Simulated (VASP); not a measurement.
# BaCoO3 in VASP: single point with r2SCAN

Aim: the single point of BaCoO3 with r2SCAN.

Everything below comes from runs of VASP 6.6.1. Logs are shortened: lines on timing, memory, paths and dates and some standing lists are left out, and cuts for length are marked.

### 1 The structure

The cell holds a slab with vacuum, 10 atoms: a = 5.535 Å, b = 5.490 Å, c = 13.691 Å, α = 90.00°, β = 90.00°, γ = 60.92°.

The cell was built by a generator and needn't be a form met in nature.

### 2 Single point, r2SCAN

Input file POSCAR:

```
BaCoO3
1.0
    5.5347530000      0.0000000000      0.0000000000
    2.6684680000      4.7977050000      0.0000000000
    0.0000000000      0.0000000000     13.6909050000
O Co Ba
6 2 2
Direct
    0.2885190000      0.8614660000      0.1218470000
    0.8663580000      0.8363900000      0.1160510000
    0.8566220000      0.3033280000      0.1274960000
    0.7155510000      0.1398490000      0.2963290000
    0.1556030000      0.1394330000      0.2980910000
    0.1606450000      0.6887090000      0.3037220000
    0.9943940000      0.9842860000      0.0547970000
    0.0190610000      0.9687130000      0.2080890000
    0.3532690000      0.3192040000      0.1213670000
    0.6873520000      0.6545390000      0.2974530000
```

Input file INCAR.step1:

```
SYSTEM = BaCoO3
  PREC = Accurate
  ENCUT = 520
  ISMEAR = 0
  SIGMA = 0.1322
  LREAL = .FALSE.
  LASPH = .TRUE.
  NELM = 100
  LMAXMIX = 4
  NBANDS = 48
  GGA = PE
  ALGO = Normal
  EDIFF = 1E-4
  LWAVE = .TRUE.
  LCHARG = .FALSE.
```

Input file INCAR.step2:

```
SYSTEM = BaCoO3
  PREC = Accurate
  ENCUT = 520
  EDIFF = 1E-6
  ISMEAR = -1
  SIGMA = 0.1322
  LREAL = .FALSE.
  LASPH = .TRUE.
  NELM = 100
  ALGO = Normal
  ISIF = 2
  LWAVE = .FALSE.
  LCHARG = .FALSE.
  LMAXMIX = 4
  METAGGA = R2SCAN
  LMIXTAU = .TRUE.
  LORBIT = 11
  NBANDS = 48
  ISTART = 1
```

Input file KPOINTS:

```
Automatic mesh
0
Gamma
  4 4 1
  0 0.5 0
```

Potentials or basis: VASP PAW PBE potentials, release 64 (O, Co, Ba_sv).

Launch:

```sh
$ cat potpaw_PBE.64/O/POTCAR potpaw_PBE.64/Co/POTCAR potpaw_PBE.64/Ba_sv/POTCAR > POTCAR
$ cp INCAR.step1 INCAR
$ mpirun -np 1 vasp_std > vasp.out
$ cp INCAR.step2 INCAR
$ mpirun -np 1 vasp_std > vasp.out
```

OUTCAR:

```text
SYSTEM = BaCoO3
   PREC = Accurate
   ENCUT = 520
   EDIFF = 1E-6
   ISMEAR = -1
   LREAL = .FALSE.
   LASPH = .TRUE.
   NELM = 100
   ISIF = 2
   METAGGA = R2SCAN
   LORBIT = 11
   ISTART = 1

 ion  position               nearest neighbor table
   1  0.289  0.861  0.122-   7 1.70   8 1.76   9 2.71   9 2.82  10 3.08
   2  0.866  0.836  0.116-   7 1.56   8 1.85   9 2.79   9 2.81  10 3.02
   3  0.857  0.303  0.127-   7 1.83   8 1.95   9 2.75   9 2.79  10 2.87
   4  0.716  0.140  0.296-   8 1.91  10 2.74  10 2.75   9 2.97
   5  0.156  0.139  0.298-   8 1.91  10 2.75  10 2.85   9 3.01
   6  0.161  0.689  0.304-   8 1.88  10 2.72  10 2.83   9 3.06
   7  0.994  0.984  0.055-   2 1.56   1 1.70   3 1.83   8 2.10   9 3.23   9 3.33   9 3.42
   8  0.019  0.969  0.208-   1 1.76   2 1.85   6 1.88   4 1.91   5 1.91   3 1.95   7 2.10  10 3.30
                             9 3.34   9 3.43  10 3.46   9 3.46  10 3.51
   9  0.353  0.319  0.121-   1 2.71   3 2.75   2 2.79   3 2.79   2 2.81   1 2.82   4 2.97   5 3.01
                             6 3.06   7 3.23   7 3.33   8 3.34   7 3.42   8 3.43   8 3.46  10 3.99
  10  0.687  0.655  0.297-   6 2.72   4 2.74   4 2.75   5 2.75   6 2.83   5 2.85   3 2.87   2 3.02
                             1 3.08   8 3.30   8 3.46   8 3.51   9 3.99   9 4.00   9 4.02

  LATTYP: Found a simple monoclinic cell.
 ALAT       =     5.4898720144
 B/A-ratio  =     2.4938477553
 C/A-ratio  =     1.0081752335
 COS(beta)  =    -0.4860710765

  Lattice vectors:

 A1 = (   2.6684680000,   4.7977050000,   0.0000000000)
 A2 = (   0.0000000000,   0.0000000000, -13.6909050000)
 A3 = (  -5.5347530000,   0.0000000000,   0.0000000000)

Analysis of symmetry for initial positions (statically):
=====================================================================
 Subroutine PRICEL returns:
 Original cell was already a primitive cell.

 Routine SETGRP: Setting up the symmetry group for a
 simple monoclinic supercell.

 Subroutine GETGRP returns: Found  1 space group operations
 (whereof  1 operations were pure point group operations)
 out of a pool of  4 trial point group operations.

The static configuration has the point symmetry C_1 .

Analysis of symmetry for dynamics (positions and initial velocities):
=====================================================================
 Subroutine PRICEL returns:
 Original cell was already a primitive cell.

 Routine SETGRP: Setting up the symmetry group for a
 simple monoclinic supercell.

 Subroutine GETGRP returns: Found  1 space group operations
 (whereof  1 operations were pure point group operations)
 out of a pool of  4 trial point group operations.

The dynamic configuration has the point symmetry C_1 .

 Subroutine INISYM returns: Found  1 space group operations
 (whereof  1 operations are pure point group operations),
 and found     1 'primitive' translations

----------------------------------------------------------------------------------------

                                     Primitive cell

  volume of cell :     363.5498

  direct lattice vectors                    reciprocal lattice vectors
     5.534753000  0.000000000  0.000000000     0.180676536 -0.100491705  0.000000000
     2.668468000  4.797705000  0.000000000     0.000000000  0.208432990  0.000000000
     0.000000000  0.000000000 13.690905000     0.000000000  0.000000000  0.073041190

  length of vectors
     5.534753000  5.489872014 13.690905000     0.206742820  0.208432990  0.073041190

  position of ions in fractional coordinates (direct lattice)
     0.288519000  0.861466000  0.121847000
     0.866358000  0.836390000  0.116051000
     0.856622000  0.303328000  0.127496000
     0.715551000  0.139849000  0.296329000
     0.155603000  0.139433000  0.298091000
     0.160645000  0.688709000  0.303722000
     0.994394000  0.984286000  0.054797000
     0.019061000  0.968713000  0.208089000
     0.353269000  0.319204000  0.121367000
     0.687352000  0.654539000  0.297453000

  ion indices of the primitive-cell ions
[... 25 lines left out ...]
     0.000000000  0.000000000  0.073041190     0.000000000  0.000000000  1.000000000

  Length of vectors
     0.051685705  0.052108248  0.073041190

  Shift w.r.t. Gamma in fractional coordinates (k-lattice)
     0.000000000  0.500000000  0.000000000

 Subroutine IBZKPT returns following result:
 ===========================================

 Found      8 irreducible k-points:

 Following reciprocal coordinates:
            Coordinates               Weight
  0.000000  0.125000  0.000000      2.000000
  0.250000  0.125000  0.000000      2.000000
  0.500000  0.125000  0.000000      2.000000
 -0.250000  0.125000  0.000000      2.000000
  0.000000  0.375000  0.000000      2.000000
  0.250000  0.375000  0.000000      2.000000
  0.500000  0.375000  0.000000      2.000000
 -0.250000  0.375000  0.000000      2.000000
   k-points           NKPTS =      8   k-points in BZ     NKDIM =      8   number of bands    NBANDS=     48
   number of dos      NEDOS =    301   number of ions     NIONS =     10
   total plane-waves  NPLWV = 190512
   dimension x,y,z NGX =    42 NGY =   42 NGZ =  108
   dimension x,y,z NGXF=    84 NGYF=   84 NGZF=  216
   ions per type =               6   2   2
   NGX,Y,Z   is equivalent  to a cutoff of  12.62, 12.72, 13.11 a.u.
   NGXF,Y,Z  is equivalent  to a cutoff of  25.23, 25.44, 26.23 a.u.
 SYSTEM =  BaCoO3
   PREC   = accura    normal or accurate (medium, high low for compatibility)
   ISTART =      1    job   : 0-new  1-cont  2-samecut
   ICHARG =      0    charge: 1-file 2-atom 10-const
   ISPIN  =      1    spin polarized calculation?
   LNONCOLLINEAR =      F non collinear calculations
   LSORBIT =      F    spin-orbit coupling
   LASPH  =      T    aspherical Exc in radial PAW
   ENCUT  =  520.0 eV  38.22 Ry    6.18 a.u.  10.29 10.21 25.46*2*pi/ulx,y,z
   NELM   =    100;   NELMIN=  2; NELMDL=  0     # of ELM steps
   EDIFF  = 0.1E-05   stopping-criterion for ELM
   LREAL  =      F    real-space projection
   EDIFFG = 0.1E-04   stopping-criterion for IOM
   NSW    =      0    number of steps for IOM
   IBRION =     -1    ionic relax: 0-MD 1-quasi-New 2-CG
   NFREE  =      0    steps in history (QN), initial steepest desc. (CG)
   ISIF   =      2    stress and relaxation
   ISYM   =      2    0-nonsym 1-usesym 2-fastsym
   POTIM  = 0.5000    time-step for ionic-motion
   TEBEG  =    0.0;   TEEND  =   0.0 temperature during run
   PSTRESS=    0.0 pullay stress
   NELECT =      74.0000    total number of electrons
   NUPDOWN=      -1.0000    fix difference up-down
   EMIN   =  10.00;   EMAX   =-10.00  energy-range for DOS
   EFERMI =   0.00;   METHOD = LEGACY
   ISMEAR =    -1;   SIGMA  =   0.13  broadening in eV -4-tet -1-fermi 0-gaus
   EFERMI_NEDOS =   21; number of points for ismear=-14 and -15
   IALGO  =     38    algorithm
   IMIX   =      4    mixing-type and parameters
     AMIX     =   0.40;   BMIX     =  1.00
     AMIX_MAG =   1.60;   BMIX_MAG =  1.00
  volume/ion in A,a.u.               =      36.35       245.34
  Fermi-wavevector in a.u.,A,eV,Ry     =   0.963010  1.819825 12.617881  0.927388
  Thomas-Fermi vector in A             =   2.092518
   LORBIT       =     11    0 simple, 1 ext, 2 COOP (PROOUT), +10 PAW based schemes
   METAGGA = R2SCAN    functional components
   LHFCALC =     F    Hartree Fock is set to
   AEXX    =    0.0000 exact exchange contribution
   IVDW    =     0    specifies the selected vdW correction
   LEPSILON=     F    determine dielectric tensor
   LRPA    =     F    only Hartree local field effects (RPA)
 non-spin polarized calculation
  energy-cutoff  :      520.00
  volume of cell :      363.55
 maximum number of plane-waves:      9817
 NGX is ok and might be reduce to    42
   NGX = 21   NGY = 21   NGZ = 51

 number of electron      73.9999997 magnetization

 Free energy of the ion-electron system (eV)
  ---------------------------------------------------
  ext. energy  EPLUGINS =         0.00000000
  ---------------------------------------------------
  free energy    TOTEN  =      -126.08773039 eV

  energy without entropy =     -125.54216889  energy(sigma->0) =     -125.81494964

 E-fermi :  -1.3633     XC(G=0):  -5.0491

 val. band max:       -1.3689879277   @ k =   0.5000   0.1250   0.0000
 cond. band min:      -1.3453387346   @ k =   0.2500   0.3750   0.0000
 fundamental gap:      0.0236491931
 Fermi energy:        -1.3632854051

 k-point     1 :       0.0000    0.1250    0.0000
  band No.  band energies     occupation
      1     -29.0326      2.00000
      2     -27.8695      2.00000
      3     -22.6563      2.00000
      4     -21.8330      2.00000
      5     -20.6631      2.00000
      6     -19.1925      2.00000
[... 397 lines left out ...]
     47       4.4831      0.00000
     48       4.8684      0.00000

------------------------ aborting loop because EDIFF is reached ----------------------------------------

  FORCE on cell =-STRESS in cart. coord.  units (eV):
  Direction    XX          YY          ZZ          XY          YZ          ZX
  --------------------------------------------------------------------------------------
  -------------------------------------------------------------------------------------
  Total       10.1684935      3.9572824      5.4062637      1.7073367     -3.2090007     -3.5579525
  in kB       44.8129212     17.4398879     23.8256009      7.5242951    -14.1421831    -15.6800265
  external PRESSURE =      28.6928033 kB  Pullay stress =       0.0000000 kB

 VOLUME and BASIS-vectors are now :
 -----------------------------------------------------------------------------
  energy-cutoff  :      520.00
  volume of cell :      363.55
      direct lattice vectors                 reciprocal lattice vectors
     5.534753000  0.000000000  0.000000000     0.180676536 -0.100491705  0.000000000
     2.668468000  4.797705000  0.000000000     0.000000000  0.208432990  0.000000000
     0.000000000  0.000000000 13.690905000     0.000000000  0.000000000  0.073041190

 POSITION                                       TOTAL-FORCE (eV/Angst)
 -----------------------------------------------------------------------------------
      3.89568      4.13306      1.66820         2.466055     -1.767716     -1.534561
      7.02696      4.01275      1.58884        -5.354415     -3.526445      1.631049
      5.55061      1.45528      1.74554        -0.243054     -0.536919     -1.811936
      4.33358      0.67095      4.05701        -0.203056     -0.175203     -1.644024
      1.23330      0.66896      4.08114         0.196871     -0.178141     -1.531028
      2.72693      3.30422      4.15823         0.041493      0.170192     -2.101064
      8.13026      4.72231      0.75022         3.617859      4.682654     -5.487884
      2.69048      4.64760      2.84893        -0.040884      1.223552     10.040038
      2.80704      1.53145      1.66162        -0.194183      0.178046      1.670828
      5.55094      3.14029      4.07240        -0.286685     -0.070020      0.768581
 -----------------------------------------------------------------------------------
    total drift:                               -0.001867     -0.000394     -0.001258

  FREE ENERGIE OF THE ION-ELECTRON SYSTEM (eV)
  ---------------------------------------------------
  free  energy   TOTEN  =      -126.0877303944 eV

  energy  without entropy=     -125.5421688919  energy(sigma->0) =     -125.81494964

 total charge

# of ion       s       p       d       tot
------------------------------------------
    1        1.587   3.467   0.000   5.054
    2        1.594   3.493   0.000   5.087
    3        1.583   3.392   0.000   4.975
    4        1.591   3.284   0.000   4.875
    5        1.593   3.263   0.000   4.856
    6        1.592   3.273   0.000   4.865
    7        0.577   0.741   7.655   8.972
    8        0.500   0.831   7.331   8.662
    9        2.015   5.637   0.274   7.925
   10        2.008   5.636   0.240   7.885
--------------------------------------------------
tot         14.639  33.016  15.500  63.155
```

Wall time 12 min (1 thread of Intel Xeon 6975P-C (Granite Rapids), shared host); peak memory 0.54 GiB.

What came out:

```yaml
Free_energy: -126.0877 eV
Largest_force: 10.114 eV/Å
Band_gap_on_the_k_mesh: none (metal or under the smearing width)
Valence_electrons_inside_the_program's_atomic_spheres: O 5.05, 5.09, 4.97, 4.88, 4.86, 4.87; Co 8.97, 8.66; Ba 7.92, 7.88
```

Forces on the atoms (eV/Å):
```
O    2.466 -1.768 -1.535
O   -5.354 -3.526  1.631
O   -0.243 -0.537 -1.812
O   -0.203 -0.175 -1.644
O    0.197 -0.178 -1.531
O    0.041  0.170 -2.101
Co   3.618  4.683 -5.488
Co  -0.041  1.224 10.040
Ba  -0.194  0.178  1.671
Ba  -0.287 -0.070  0.769
```

Levels at points of the mesh, in eV from the Fermi level:
| k point | band 35 | band 36 | band 37 | band 38 | band 39 | band 40 |
| --- | --- | --- | --- | --- | --- | --- |
| (0.00, 0.12, 0.00) | -0.29 | -0.21 | -0.03 | 0.17 | 0.63 | 0.89 |

Caveat: the PAW data sets were made with another functional, which shifts forces and pressure a little; the run has no spin polarisation; semilocal functionals often make such compounds metallic where correlation or magnetic order opens a gap, which also shifts bond lengths. Spin polarisation is off, so any magnetic state and its effect on volume and gap are missing.
